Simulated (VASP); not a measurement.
# LaCoPO with PBE + D3(BJ) + U: from relaxation to properties, part 3 of 8

What structure and properties does PBE + D3(BJ) + U give LaCoPO, and how near are they to the measured ones? The start is a computed cell from the Materials Project.

VASP 6.6.1; PBE with D3(BJ), DFT+U (Co d 3 eV), spin-polarised from a ferromagnetic start; plane waves and PAW (La, Co, P, O).

Still holding for the runs below: The magnetic state follows from one typed start and may not be the lowest. The k-mesh is coarse for a metal.

So far, moment of the cell, from the last line of the log (μB): step 2 (full relaxation (PBE + D3(BJ) + U)) 1.36. The relaxed cell has a = 3.960, c = 8.087 Å (conventional setting).

### Step 3. Second relaxation

The basis stayed that of the start cell while the cell moved. A rerun from the cell reached resets it; the error of the finite cutoff stays.

The input, INCAR:

```
SYSTEM = LaCoPO
PREC = Accurate
ENCUT = 520
EDIFF = 1E-06
NELM = 150
ISMEAR = 0
SIGMA = 0.05
LREAL = .FALSE.
ALGO = Normal
GGA = PE
IVDW = 12
NBANDS = 46
ISPIN = 2
MAGMOM = 0 0 2 2 0 0 0 0
LDAU = .TRUE.
LDAUTYPE = 2
LDAUL = -1 2 -1 -1
LDAUU = 0 3 0 0
LDAUJ = 0 0 0 0
LDAUPRINT = 1
LASPH = .TRUE.
LMAXMIX = 6
AMIX = 0.2
BMIX = 1E-04
AMIX_MAG = 0.8
BMIX_MAG = 1E-04
LORBIT = 11
LWAVE = .FALSE.
LCHARG = .FALSE.
KPAR = 4
IBRION = 2
NSW = 60
ISIF = 3
EDIFFG = -0.01
```

The input, POSCAR:

```
LaCoPO
1.0
    3.9602040739      0.0000000000      0.0000000000
    0.0000000000      3.9602040739      0.0000000000
    0.0000000000      0.0000000000      8.0870311292
La Co P O
2 2 2 2
Direct
    0.0000000000      0.5000000000      0.8445631457
    0.5000000000      0.0000000000      0.1554368543
    0.5000000000      0.5000000000      0.5000000000
    0.0000000000      0.0000000000      0.5000000000
    0.5000000000      0.0000000000      0.6201900875
    0.0000000000      0.5000000000      0.3798099125
    0.0000000000      0.0000000000      0.0000000000
    0.5000000000      0.5000000000      0.0000000000
```

The input, KPOINTS:

```
Automatic mesh
0
Gamma
5 5 3
0 0 0
```

PAW data sets: La, Co, P and O (PBE family, release 64).

Run with:

```
$ mpirun -np 4 vasp_std
```

Output:

```text
[... set-up lines as in an earlier step ...]
 entering main loop
       N       E                     dE             d eps       ncg     rms          rms(c)
DAV:   1     0.652635941992E+03    0.65264E+03   -0.23230E+04  2286   0.198E+03
DAV:   2     0.117686406790E+03   -0.53495E+03   -0.47500E+03  2408   0.363E+02
DAV:   3    -0.406293820211E+02   -0.15832E+03   -0.14711E+03  3028   0.192E+02
DAV:   4    -0.622002213780E+02   -0.21571E+02   -0.20606E+02  3886   0.788E+01
DAV:   5    -0.637476578715E+02   -0.15474E+01   -0.15296E+01  3994   0.221E+01    0.282E+01
DAV:   6    -0.616723569225E+02    0.20753E+01   -0.14849E+02  3872   0.840E+01    0.323E+01
DAV:   7    -0.545586658158E+02    0.71137E+01   -0.42891E+01  3672   0.638E+01    0.108E+01
DAV:   8    -0.553701211225E+02   -0.81146E+00   -0.16448E+01  3968   0.203E+01    0.814E+00
DAV:   9    -0.553353460917E+02    0.34775E-01   -0.15170E+00  4024   0.881E+00    0.500E+00
DAV:  10    -0.552935172203E+02    0.41829E-01   -0.60088E-01  4202   0.643E+00    0.247E+00
DAV:  11    -0.552931895189E+02    0.32770E-03   -0.10726E-01  3592   0.259E+00    0.106E+00
DAV:  12    -0.553001741581E+02   -0.69846E-02   -0.26297E-02  3808   0.122E+00    0.382E-01
DAV:  13    -0.553008880846E+02   -0.71393E-03   -0.87642E-03  3904   0.661E-01    0.192E-01
DAV:  14    -0.553012281491E+02   -0.34006E-03   -0.20845E-03  3640   0.305E-01    0.126E-01
DAV:  15    -0.553013452375E+02   -0.11709E-03   -0.43169E-04  4104   0.145E-01    0.831E-02
DAV:  16    -0.553014216474E+02   -0.76410E-04   -0.14095E-04  4112   0.709E-02    0.407E-02
DAV:  17    -0.553014431237E+02   -0.21476E-04   -0.44809E-05  3552   0.442E-02    0.144E-02
DAV:  18    -0.553014478668E+02   -0.47430E-05   -0.11963E-05  3592   0.273E-02    0.762E-03
DAV:  19    -0.553014487041E+02   -0.83730E-06   -0.24230E-06  2432   0.120E-02
   1 F= -.58202324E+02 E0= -.58201860E+02  d E =-.582023E+02  mag=     1.3601
 curvature:   0.00 expect dE= 0.000E+00 dE for cont linesearch  0.000E+00
 trial: gam= 0.00000 g(F)=  0.137E-05 g(S)=  0.136E-04 ort = 0.000E+00 (trialstep = 0.100E+01)
 search vector abs. value=  0.150E-04
 reached required accuracy - stopping structural energy minimisation
```

Wall time 52 s (4 MPI ranks of Intel Xeon Platinum 8559C (Emerald Rapids), shared host); peak memory 1.4 GiB.

OUTCAR, selected parts (step 3):

```text
  LATTYP: Found a simple tetragonal cell.
 ALAT       =     3.9602040739
 C/A-ratio  =     2.0420743422

 Found     12 irreducible k-points:

   dimension x,y,z NGX =    30 NGY =   30 NGZ =   60
   dimension x,y,z NGXF=    60 NGYF=   60 NGZF=  120

   ENCUT  =  520.0 eV  38.22 Ry    6.18 a.u.   7.36  7.36 15.04*2*pi/ulx,y,z

   NELECT =      62.0000    total number of electrons

atom =   3  type =  2  l = 2

 onsite density matrix

spin component  1

  0.9229 -0.0000 -0.0000 -0.0000 -0.0000
 -0.0000  0.8262  0.0000  0.0000  0.0000
 -0.0000  0.0000  0.8535  0.0000 -0.0000
 -0.0000  0.0000  0.0000  0.8262 -0.0000
 -0.0000  0.0000 -0.0000 -0.0000  0.7582

spin component  2

  0.3620  0.0000 -0.0000  0.0000  0.0000
  0.0000  0.7926 -0.0000  0.0000 -0.0000
 -0.0000 -0.0000  0.7602 -0.0000 -0.0000
  0.0000  0.0000 -0.0000  0.7926 -0.0000
  0.0000 -0.0000 -0.0000 -0.0000  0.7493

 occupancies and eigenvectors

  o =  0.3620  v =  0.0000  0.0000  0.0000  0.0000  0.0000  1.0000  0.0000  0.0000  0.0000  0.0000      0.0000  0.0000  0.0000  0.0000  0.0000  0.0000  0.0000  0.0000  0.0000  0.0000
  o =  0.7493  v =  0.0000  0.0000  0.0000  0.0000  0.0000  0.0000 -0.0000 -0.0000 -0.0000 -1.0000      0.0000  0.0000  0.0000  0.0000  0.0000  0.0000  0.0000  0.0000  0.0000  0.0000
  o =  0.7582  v =  0.0000  0.0000 -0.0000  0.0000  1.0000  0.0000  0.0000  0.0000  0.0000  0.0000      0.0000  0.0000  0.0000  0.0000  0.0000  0.0000  0.0000  0.0000  0.0000  0.0000
  o =  0.7602  v =  0.0000  0.0000  0.0000  0.0000  0.0000  0.0000 -0.0000 -1.0000 -0.0000  0.0000      0.0000  0.0000  0.0000  0.0000  0.0000  0.0000  0.0000  0.0000  0.0000  0.0000
  o =  0.7926  v =  0.0000  0.0000  0.0000  0.0000  0.0000  0.0000  1.0000 -0.0000  0.0006 -0.0000      0.0000  0.0000  0.0000  0.0000  0.0000  0.0000  0.0000  0.0000  0.0000  0.0000
  o =  0.7926  v =  0.0000  0.0000  0.0000  0.0000  0.0000  0.0000 -0.0006 -0.0000  1.0000 -0.0000      0.0000  0.0000  0.0000  0.0000  0.0000  0.0000  0.0000  0.0000  0.0000  0.0000
  o =  0.8262  v =  0.0000  0.8443  0.0000  0.5358 -0.0000  0.0000  0.0000  0.0000  0.0000  0.0000      0.0000  0.0000  0.0000  0.0000  0.0000  0.0000  0.0000  0.0000  0.0000  0.0000
  o =  0.8262  v =  0.0000 -0.5358  0.0000  0.8443 -0.0000  0.0000  0.0000  0.0000  0.0000  0.0000      0.0000  0.0000  0.0000  0.0000  0.0000  0.0000  0.0000  0.0000  0.0000  0.0000
  o =  0.8535  v =  0.0000  0.0000 -1.0000  0.0000 -0.0000  0.0000  0.0000  0.0000  0.0000  0.0000      0.0000  0.0000  0.0000  0.0000  0.0000  0.0000  0.0000  0.0000  0.0000  0.0000
  o =  0.9229  v =  1.0000  0.0000  0.0000  0.0000  0.0000  0.0000  0.0000  0.0000  0.0000  0.0000      0.0000  0.0000  0.0000  0.0000  0.0000  0.0000  0.0000  0.0000  0.0000  0.0000

atom =   4  type =  2  l = 2

 onsite density matrix

spin component  1

  0.9229 -0.0000 -0.0000 -0.0000 -0.0000
 -0.0000  0.8262 -0.0000  0.0000  0.0000
 -0.0000 -0.0000  0.8535 -0.0000 -0.0000
 -0.0000  0.0000 -0.0000  0.8262 -0.0000
 -0.0000  0.0000 -0.0000 -0.0000  0.7582

spin component  2

  0.3620  0.0000 -0.0000  0.0000  0.0000
  0.0000  0.7926  0.0000  0.0000 -0.0000
 -0.0000  0.0000  0.7602  0.0000 -0.0000
  0.0000  0.0000  0.0000  0.7926 -0.0000
  0.0000 -0.0000 -0.0000 -0.0000  0.7493

 occupancies and eigenvectors

  o =  0.3620  v =  0.0000  0.0000  0.0000  0.0000  0.0000  1.0000  0.0000  0.0000  0.0000  0.0000      0.0000  0.0000  0.0000  0.0000  0.0000  0.0000  0.0000  0.0000  0.0000  0.0000
  o =  0.7493  v =  0.0000  0.0000  0.0000  0.0000  0.0000  0.0000 -0.0000  0.0000 -0.0000  1.0000      0.0000  0.0000  0.0000  0.0000  0.0000  0.0000  0.0000  0.0000  0.0000  0.0000
  o =  0.7582  v =  0.0000 -0.0000 -0.0000 -0.0000 -1.0000  0.0000  0.0000  0.0000  0.0000  0.0000      0.0000  0.0000  0.0000  0.0000  0.0000  0.0000  0.0000  0.0000  0.0000  0.0000
  o =  0.7602  v =  0.0000  0.0000  0.0000  0.0000  0.0000  0.0000  0.0000  1.0000  0.0000 -0.0000      0.0000  0.0000  0.0000  0.0000  0.0000  0.0000  0.0000  0.0000  0.0000  0.0000
  o =  0.7926  v =  0.0000  0.0000  0.0000  0.0000  0.0000  0.0000  0.0005 -0.0000  1.0000  0.0000      0.0000  0.0000  0.0000  0.0000  0.0000  0.0000  0.0000  0.0000  0.0000  0.0000
  o =  0.7926  v =  0.0000  0.0000  0.0000  0.0000  0.0000  0.0000 -1.0000  0.0000  0.0005 -0.0000      0.0000  0.0000  0.0000  0.0000  0.0000  0.0000  0.0000  0.0000  0.0000  0.0000
  o =  0.8262  v =  0.0000  1.0000 -0.0000 -0.0006 -0.0000  0.0000  0.0000  0.0000  0.0000  0.0000      0.0000  0.0000  0.0000  0.0000  0.0000  0.0000  0.0000  0.0000  0.0000  0.0000
  o =  0.8262  v =  0.0000  0.0006 -0.0000  1.0000 -0.0000  0.0000  0.0000  0.0000  0.0000  0.0000      0.0000  0.0000  0.0000  0.0000  0.0000  0.0000  0.0000  0.0000  0.0000  0.0000
  o =  0.8535  v =  0.0000  0.0000  1.0000  0.0000 -0.0000  0.0000  0.0000  0.0000  0.0000  0.0000      0.0000  0.0000  0.0000  0.0000  0.0000  0.0000  0.0000  0.0000  0.0000  0.0000
  o =  0.9229  v =  1.0000  0.0000  0.0000  0.0000  0.0000  0.0000  0.0000  0.0000  0.0000  0.0000      0.0000  0.0000  0.0000  0.0000  0.0000  0.0000  0.0000  0.0000  0.0000  0.0000

 E-fermi :   8.7761

 spin component 1
 k-point     1 :       0.0000    0.0000    0.0000
  band No.  band energies     occupation
    ...
     27       6.7241      1.00000
     28       6.8572      1.00000
     29       7.5906      1.00000
     30       7.5906      1.00000
     31       7.9395      1.00000
     32      10.4531      0.00000
     33      10.5838      0.00000
     34      10.9221      0.00000
     35      10.9221      0.00000
     36      11.0323      0.00000
    ...

 k-point     2 :       0.2000    0.0000    0.0000
  band No.  band energies     occupation
    ...
     27       6.6478      1.00000
     28       6.6828      1.00000
     29       7.0938      1.00000
     30       7.9513      1.00000
     31       7.9594      1.00000
     32       9.7441      0.00000
     33      10.4358      0.00000
     34      10.4988      0.00000
     35      10.9071      0.00000
     36      11.4914      0.00000
    ...

 k-point     3 :       0.4000    0.0000    0.0000
  band No.  band energies     occupation
    ...
     27       6.3582      1.00000
     28       6.4179      1.00000
     29       7.0607      1.00000
     30       7.5535      1.00000
     31       8.7587      0.68880
     32       9.4103      0.00000
     33       9.6481      0.00000
     34       9.8640      0.00000
     35      11.2558      0.00000
     36      11.4020      0.00000
    ...

 k-point     4 :       0.2000    0.2000    0.0000
  band No.  band energies     occupation
    ...
     27       6.5819      1.00000
     28       6.7653      1.00000
     29       6.9552      1.00000
     30       7.4865      1.00000
     31       7.8705      1.00000
     32       9.4224      0.00000
     33       9.4340      0.00000
     34       9.9257      0.00000
     35      11.4871      0.00000
     36      11.6499      0.00000
    ...

 Edisp (eV)   -2.90087

  Total       0.02855     0.02855    -0.02500     0.00000    -0.00000     0.00000
  in kB       0.36067     0.36067    -0.31584     0.00000    -0.00000     0.00000
  external pressure =        0.14 kB  Pullay stress =        0.00 kB

  energy-cutoff  :      520.00
  volume of cell :      126.83
      direct lattice vectors                 reciprocal lattice vectors
     3.960204074  0.000000000  0.000000000     0.252512240  0.000000000  0.000000000
     0.000000000  3.960204074  0.000000000     0.000000000  0.252512240  0.000000000
     0.000000000  0.000000000  8.087031129     0.000000000  0.000000000  0.123654773

 POSITION                                       TOTAL-FORCE (eV/Angst)
 -----------------------------------------------------------------------------------
      0.00000      1.98010      6.83001         0.000000      0.000000     -0.000909
      1.98010      0.00000      1.25702         0.000000      0.000000      0.000909
      1.98010      1.98010      4.04352         0.000000      0.000000      0.000000
      0.00000      0.00000      4.04352         0.000000     -0.000000      0.000000
      1.98010      0.00000      5.01550        -0.000000     -0.000000     -0.003661
      0.00000      1.98010      3.07153         0.000000      0.000000      0.003661
      0.00000      0.00000      0.00000         0.000000     -0.000000      0.000000
      1.98010      1.98010      0.00000         0.000000      0.000000      0.000000
 -----------------------------------------------------------------------------------
    total drift:                                0.000000      0.000000      0.000000

  FREE ENERGIE OF THE ION-ELECTRON SYSTEM (eV)
  ---------------------------------------------------
  free  energy   TOTEN  =       -58.2023236850 eV

  energy  without entropy=      -58.2013959048  energy(sigma->0) =      -58.20185979

 total charge
# of ion       s       p       d       f       tot
--------------------------------------------------
    1        2.022   5.684   0.700   0.249   8.655
    2        2.022   5.684   0.700   0.249   8.655
    3        0.458   0.542   7.606   0.000   8.607
    4        0.458   0.542   7.606   0.000   8.607
    5        1.033   1.468   0.000   0.000   2.502
    6        1.033   1.468   0.000   0.000   2.502
    7        1.573   3.478   0.000   0.000   5.051
    8        1.573   3.478   0.000   0.000   5.051
--------------------------------------------------
tot         10.171  22.346  16.612   0.498  49.627

 magnetization (x)
# of ion       s       p       d       f       tot
--------------------------------------------------
    1       -0.000  -0.000   0.001  -0.003  -0.003
    2       -0.000  -0.000   0.001  -0.003  -0.003
    3        0.013  -0.005   0.731   0.000   0.739
    4        0.013  -0.005   0.731   0.000   0.739
    5        0.001  -0.002   0.000   0.000  -0.001
    6        0.001  -0.002   0.000   0.000  -0.001
    7       -0.000  -0.003   0.000   0.000  -0.003
    8       -0.000  -0.003   0.000   0.000  -0.003
--------------------------------------------------
tot          0.027  -0.020   1.464  -0.006   1.465

[... 5 parts as in an earlier step ...]

[... 10 further parts left out ...]
```

CONTCAR:

```
LaCoPO
   1.00000000000000
     3.9602040739000000    0.0000000000000000    0.0000000000000000
     0.0000000000000000    3.9602040739000000    0.0000000000000000
     0.0000000000000000    0.0000000000000000    8.0870311291999997
  La              Co              P               O
     2     2     2     2
Direct
     0.0000000000000000    0.5000000000000000    0.8445631457000005
     0.5000000000000000    0.0000000000000000    0.1554368542999995
     0.5000000000000000    0.5000000000000000    0.5000000000000000
     0.0000000000000000    0.0000000000000000    0.5000000000000000
     0.5000000000000000    0.0000000000000000    0.6201900874999993
     0.0000000000000000    0.5000000000000000    0.3798099125000007
     0.0000000000000000    0.0000000000000000    0.0000000000000000
     0.5000000000000000    0.5000000000000000    0.0000000000000000
```

Little changed from the start: no atom moved by 0.005 Å and no cell edge by 0.1 %.

This step gave:

* free energy (TOTEN): -58.2023 eV
* energy at zero smearing: -58.2019 eV
* pressure: 0.01352 GPa
* moment of the cell, from the last line of the log: 1.360 μB
* SCF cycles over all ionic steps: 19

It ends with a largest force of 0.004 eV/Å and a pressure of 0.01 GPa. The volume moved by under 0.01 %: the run met its threshold at the first step.

(Part 3 of 8 ends here.)

[Lines on the potential files, build, host, timing and source positions are cut from VASP's logs without a mark.]

[Logs are printed without paths, hosts, clocks, repeated set-up lines and the standing remarks that a program may print on its own settings, such as how far it seeks lower states.]

[Hosts, paths, dates, database ids (printed as entryN), source tags and the programs' standing remarks are cut or masked in the printed files.]

[A measured line is paired with the nearest computed mode of its activity, which favours agreement.]

[In band tables of VASP the shares of atoms and orbitals are scaled to a sum of 1 inside the atoms' spheres.]
